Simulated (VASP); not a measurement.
Level of theory: HSE06 screened hybrid, VASP's PBE PAW potentials (set 64) (plane waves; VASP).

The input files of a VASP run:

**INCAR**
```
SYSTEM = Ge63Si
PREC = Normal
ENCUT = 400
EDIFF = 1E-5
NELM = 50
ALGO = Normal
LREAL = Auto
LASPH = .TRUE.
ISMEAR = 0
SIGMA = 0.05
GGA = PE
LMAXMIX = 4
LWAVE = .FALSE.
LCHARG = .FALSE.
NELMIN = 4
ISYM = 0
NELECT = 257.0
ISPIN = 2
NUPDOWN = 1
MAGMOM = 64*0.0156
LORBIT = 10
HFSCREEN = 0.2
AEXX = 0.25
LHFCALC = .TRUE.
PRECFOCK = Fast
ISIF = 0
```

### KPOINTS
```
Automatic
0
Gamma
  1 1 1
0 0 0
```

**POSCAR**
```
Ge63Si
1
   11.5673955220     0.0000000000     0.0000000000
    0.0000000000    11.5673955220     0.0000000000
    0.0000000000     0.0000000000    11.5673955220
Ge Si
63 1
Direct
  0.5002587521   0.9983774136   0.9997698056
  0.6243057423   0.1268500444   0.1260699447
  0.7502514911   0.2483509006   0.9996277211
  0.8740378457   0.3766015527   0.1260971779
  0.7503087344   0.9982060173   0.2497467664
  0.8743737202   0.1268917467   0.3756782657
  0.0003978526   0.9984824859   0.9995248842
  0.1245709702   0.1265385741   0.1253124129
  0.2505520874   0.2486032452   0.9999858532
  0.3748471516   0.3765591062   0.1259140313
  0.5003779238   0.4984022769   0.9996775374
  0.6246809313   0.6265694387   0.1256011690
  0.7504233600   0.7485327241   0.9997717909
  0.8747397161   0.8766131648   0.1254023772
  0.2504226980   0.9990573587   0.2496667586
  0.3747893507   0.1270570407   0.3755701425
  0.5006201874   0.2499735622   0.2510098123
  0.6221479069   0.3793603431   0.3785778431
  0.7491797060   0.4987872597   0.2508281900
  0.8744195575   0.6267201308   0.3755800236
  0.5004155518   0.9985733309   0.4994521887
  0.6246052921   0.1267286317   0.6254015773
  0.7493648917   0.2496160198   0.4996047179
  0.8747432453   0.3764642517   0.6255246287
  0.7502342381   0.9987691432   0.7495102224
  0.8747267617   0.1264556037   0.8755066295
  0.0001810087   0.4983884114   0.9998891444
  0.1248866331   0.6261699526   0.1259561343
  0.2500805044   0.7486632873   0.9995819400
  0.3747975582   0.8762469933   0.1259581726
  0.0006920351   0.2486456673   0.2497248703
  0.1251159878   0.3765654213   0.3754980844
  0.2515690851   0.4987041475   0.2507713844
  0.3776941678   0.6239894414   0.3784543482
  0.5005622858   0.7477920742   0.2504376888
  0.6248212949   0.8762046288   0.3756056506
  0.0001120934   0.9982030256   0.4996307444
  0.1249117149   0.1266386925   0.6250954084
  0.2514261359   0.2497273166   0.4998534835
  0.3770748593   0.3792509810   0.6233940532
  0.6216818804   0.6233724120   0.6232455028
  0.7492949279   0.7475081838   0.4998762802
  0.8740956398   0.8761439823   0.6252630473
  0.2503523138   0.9982806041   0.7496204167
  0.3749115713   0.1267329997   0.8752959363
  0.5003105262   0.2494894007   0.7487432720
  0.6247782031   0.3763354371   0.8755165195
  0.7496940243   0.4982946002   0.7490497681
  0.8746135297   0.6262817907   0.8753602097
  0.0000371875   0.7485518604   0.2496043397
  0.1250001156   0.8762872109   0.3755649031
  0.0004390365   0.4984843596   0.4994353104
  0.1247147175   0.6267311330   0.6253603361
  0.2511459668   0.7478991755   0.4997572769
  0.3747082921   0.8764460087   0.6254819287
  0.0002778891   0.2483859517   0.7495516150
  0.1248866884   0.3765469210   0.8752961949
  0.2509015548   0.4990102319   0.7489550616
  0.3745346725   0.6267859777   0.8755966398
  0.5000773812   0.7478993084   0.7490395033
  0.6244909082   0.8763151423   0.8751975792
  0.0004696433   0.7486358246   0.7495975814
  0.1246409645   0.8765627784   0.8754406755
  0.5000683351   0.4985892973   0.5001615221
```

POTCAR, in this order: Ge Si (PBE.64 set). Program: vasp_gam. Read from the step before: WAVECAR.

Output

### OSZICAR
```
       N       E                     dE             d eps       ncg     rms          rms(c)
DAV:   1    -0.330585427290E+03   -0.33059E+03   -0.23209E+01   644   0.115E+01    0.719E+00
DAV:   2    -0.331214279058E+03   -0.62885E+00   -0.74030E-01   678   0.118E+00    0.485E+00
DAV:   3    -0.331174296645E+03    0.39982E-01   -0.58081E-02   712   0.392E-01    0.286E+00
DAV:   4    -0.331152593008E+03    0.21704E-01   -0.13380E-02   720   0.218E-01    0.164E+00
DAV:   5    -0.331144935002E+03    0.76580E-02   -0.38150E-03   710   0.118E-01    0.933E-01
DAV:   6    -0.331142340348E+03    0.25947E-02   -0.12075E-03   702   0.671E-02    0.530E-01
DAV:   7    -0.331141507307E+03    0.83304E-03   -0.41578E-04   710   0.395E-02    0.301E-01
DAV:   8    -0.331141261924E+03    0.24538E-03   -0.13912E-04   694   0.233E-02    0.171E-01
DAV:   9    -0.331141201576E+03    0.60348E-04   -0.50011E-05   694   0.145E-02    0.970E-02
DAV:  10    -0.331141195212E+03    0.63644E-05   -0.18395E-05   438   0.927E-03
   1 F= -.33114120E+03 E0= -.33114111E+03  d E =-.176490E-03  mag=     1.0000
```

**OUTCAR**
```
------------------------ aborting loop because EDIFF is reached ----------------------------------------
  volume of cell :     1547.77
      direct lattice vectors                 reciprocal lattice vectors
    11.567395522  0.000000000  0.000000000     0.086449884  0.000000000  0.000000000
     0.000000000 11.567395522  0.000000000     0.000000000  0.086449884  0.000000000
     0.000000000  0.000000000 11.567395522     0.000000000  0.000000000  0.086449884
 POSITION                                       TOTAL-FORCE (eV/Angst)
 -----------------------------------------------------------------------------------
      5.78669     11.54863     11.56473        -0.106515      0.267290      0.118489
      7.22159      1.46732      1.45830         0.137773     -0.239395     -0.096912
      8.67846      2.87277     11.56309        -0.118908      0.247231      0.129156
     10.11034      4.35630      1.45862         0.099688     -0.265177     -0.092932
      8.67912     11.54664      2.88892        -0.113417      0.277377      0.116849
     10.11423      1.46781      4.34562         0.094955     -0.236840     -0.138427
      0.00460     11.54984     11.56190        -0.116308      0.253224      0.114902
      1.44096      1.46372      1.44954         0.117296     -0.249608     -0.106944
      2.89824      2.87569     11.56723        -0.105359      0.249352      0.094435
      4.33601      4.35581      1.45650         0.113277     -0.235405     -0.126301
      5.78807      5.76522     11.56367        -0.115343      0.256661      0.108791
      7.22593      7.24778      1.45288         0.104915     -0.257517     -0.120911
      8.68044      8.65857     11.56476        -0.112748      0.243710      0.100437
     10.11846     10.14013      1.45058         0.108630     -0.250917     -0.114225
      2.89674     11.55649      2.88799        -0.105992      0.229025      0.120843
      4.33534      1.46972      4.34437         0.116816     -0.259400     -0.104488
      5.79087      2.89154      2.90353        -0.134685      0.209947      0.085031
      7.19663      4.38821      4.37916         0.189439     -0.319349     -0.204388
      8.66606      5.76967      2.90143        -0.082668      0.263114      0.090336
     10.11476      7.24952      4.34448         0.118616     -0.264222     -0.105181
      5.78850     11.55089      5.77736        -0.117216      0.244445      0.121349
      7.22506      1.46592      7.23427         0.106052     -0.250310     -0.121341
      8.66820      2.88741      5.77913        -0.079644      0.221881      0.145301
     10.11850      4.35471      7.23569         0.106493     -0.238633     -0.123039
      8.67826     11.55316      8.66988        -0.111797      0.242640      0.115239
     10.11831      1.46276     10.12733         0.107454     -0.252786     -0.112185
      0.00209      5.76506     11.56611        -0.106266      0.248112      0.114793
      1.44461      7.24316      1.45698         0.127998     -0.223168     -0.096747
      2.89278      8.66008     11.56256        -0.103491      0.234254      0.138721
      4.33543     10.13590      1.45701         0.069340     -0.265954     -0.096719
      0.00801      2.87618      2.88867        -0.134222      0.247717      0.120474
      1.44727      4.35588      4.34353         0.104484     -0.237847     -0.109779
      2.91000      5.76871      2.90077        -0.130569      0.238757      0.099151
      4.36894      7.21793      4.37773         0.010283     -0.159249     -0.192986
      5.79020      8.65001      2.89691        -0.098076      0.245456      0.120235
      7.22756     10.13541      4.34478         0.096665     -0.239057     -0.107324
      0.00130     11.54661      5.77943        -0.103382      0.274473      0.105377
      1.44490      1.46488      7.23073         0.133098     -0.232583     -0.077346
      2.90835      2.88869      5.78200        -0.132777      0.222690      0.092209
      4.36177      4.38695      7.21105         0.014497     -0.323090     -0.029879
      7.19124      7.21080      7.20933         0.206691     -0.133346     -0.025344
      8.66739      8.64672      5.78227        -0.120007      0.240300      0.096531
     10.11101     10.13470      7.23266         0.098600     -0.269535     -0.067091
      2.89592     11.54751      8.67116        -0.104438      0.276123      0.105658
      4.33675      1.46597     10.12489         0.078845     -0.230520     -0.132797
      5.78729      2.88594      8.66101        -0.083318      0.234629      0.131844
      7.22706      4.35322     10.12745         0.101390     -0.237281     -0.114697
      8.67201      5.76397      8.66455        -0.104051      0.241196      0.120341
     10.11700      7.24445     10.12564         0.081957     -0.226423     -0.133673
      0.00043      8.65880      2.88727        -0.088371      0.242438      0.116405
      1.44593     10.13636      4.34431         0.125867     -0.261937     -0.145311
      0.00508      5.76617      5.77717        -0.116158      0.251855      0.121997
      1.44262      7.24965      7.23379         0.106023     -0.262733     -0.118382
      2.90510      8.65125      5.78089        -0.098409      0.244417      0.120485
      4.33440     10.13820      7.23520         0.118869     -0.240046     -0.121505
      0.00321      2.87318      8.67036        -0.099977      0.249662      0.105503
      1.44461      4.35567     10.12490         0.133591     -0.260913     -0.126285
      2.90228      5.77225      8.66346        -0.108420      0.247771      0.120621
      4.33239      7.25028     10.12837         0.118109     -0.266058     -0.108890
      5.78459      8.65125      8.66444        -0.114617      0.233428      0.100390
      7.22373     10.13668     10.12376         0.142230     -0.267546     -0.123163
      0.00543      8.65977      8.67089        -0.127424      0.239780      0.111863
      1.44177     10.13955     10.12657         0.109388     -0.248282     -0.112185
      5.78449      5.76738      5.78557        -0.104757      0.286171      0.103621
 -----------------------------------------------------------------------------------
    total drift:                                0.012855     -0.264377     -0.020298
  FREE ENERGIE OF THE ION-ELECTRON SYSTEM (eV)
  ---------------------------------------------------
  free  energy   TOTEN  =      -331.1411952115 eV

  energy  without entropy=     -331.1410187213  energy(sigma->0) =     -331.14110697

  exchange ACFDT corr.  =         0.00000000  see jH, gK, PRB 81, 115126

 total charge

# of ion       s       p       d       tot
------------------------------------------
    1        1.137   1.250   0.058   2.444
    2        1.137   1.249   0.057   2.444
    3        1.139   1.253   0.058   2.449
    4        1.138   1.249   0.057   2.444
    5        1.139   1.253   0.058   2.449
    6        1.138   1.249   0.057   2.444
    7        1.141   1.254   0.058   2.453
    8        1.139   1.254   0.058   2.451
    9        1.139   1.253   0.058   2.449
   10        1.140   1.253   0.058   2.451
   11        1.141   1.251   0.057   2.449
   12        1.140   1.253   0.058   2.451
   13        1.139   1.253   0.058   2.449
   14        1.139   1.254   0.058   2.451
   15        1.139   1.252   0.058   2.448
   16        1.140   1.253   0.058   2.451
   17        1.138   1.252   0.057   2.447
   18        1.132   1.272   0.059   2.463
   19        1.138   1.250   0.057   2.446
   20        1.140   1.253   0.058   2.451
   21        1.141   1.251   0.057   2.450
   22        1.140   1.253   0.058   2.451
   23        1.138   1.251   0.057   2.447
   24        1.140   1.253   0.058   2.451
...
```
(Selected blocks of OUTCAR.)

File OUTCAR:
```
 val. band max:        3.0217537157   @ k =   0.0000   0.0000   0.0000

 cond. band min:       3.2470124140   @ k =   0.0000   0.0000   0.0000


 Fermi energy:         3.2345946724

 spin component 1

 k-point     1 :       0.0000    0.0000    0.0000
  band No.  band energies     occupation
      1     -10.6160      1.00000
      2      -9.5713      1.00000
      3      -9.5695      1.00000
      4      -9.5670      1.00000
      5      -9.5655      1.00000
      6      -9.5636      1.00000
      7      -9.5607      1.00000
      8      -8.7009      1.00000
      9      -8.6932      1.00000
     10      -8.6843      1.00000
     11      -8.6738      1.00000
     12      -8.6736      1.00000
     13      -8.6714      1.00000
     14      -8.6648      1.00000
     15      -8.6545      1.00000
     16      -8.6536      1.00000
     17      -8.6423      1.00000
     18      -8.6364      1.00000
     19      -8.6178      1.00000
     20      -8.5133      1.00000
     21      -8.5021      1.00000
     22      -8.4531      1.00000
     23      -8.3996      1.00000
     24      -6.6725      1.00000
     25      -6.6028      1.00000
     26      -6.5968      1.00000
     27      -6.5653      1.00000
     28      -6.5605      1.00000
     29      -6.5594      1.00000
     30      -6.5559      1.00000
     31      -6.5294      1.00000
     32      -6.5232      1.00000
     33      -6.5104      1.00000
     34      -6.4957      1.00000
     35      -6.4454      1.00000
     36      -6.4367      1.00000
     37      -6.4180      1.00000
     38      -6.3895      1.00000
     39      -6.3784      1.00000
     40      -6.3765      1.00000
     41      -6.3261      1.00000
     42      -5.2304      1.00000
     43      -5.1176      1.00000
     44      -5.0033      1.00000
     45      -4.9720      1.00000
     46      -4.1669      1.00000
     47      -4.1496      1.00000
     48      -4.0953      1.00000
     49      -4.0898      1.00000
...
```

The cell is charged, with a uniform compensating background. The supercell is sampled at Γ alone, which is coarse: total energies, pressure and levels can be off, energies of defects by several tenths of an eV.

The cell is a supercell with a defect, built from Ge (diamond): Si_Ge, charge -1. Si has as many valence electrons as Ge, and the extra electron isn't bound to it: the spin is spread almost evenly over all Ge atoms (about 0.01 μB each). The spin has p character and almost no s, as at the top of Ge's valence band and unlike its s-like lowest conduction level at Γ. So the run seems to have filled that conduction level with both spins and left a hole in the valence band, which may be a higher state than a single electron in the conduction band. Either way this is a state of the host's bands, not a charged state of the defect, and the band edges printed above don't give the gap of Ge. The cell's shape comes from a PBE relaxation.
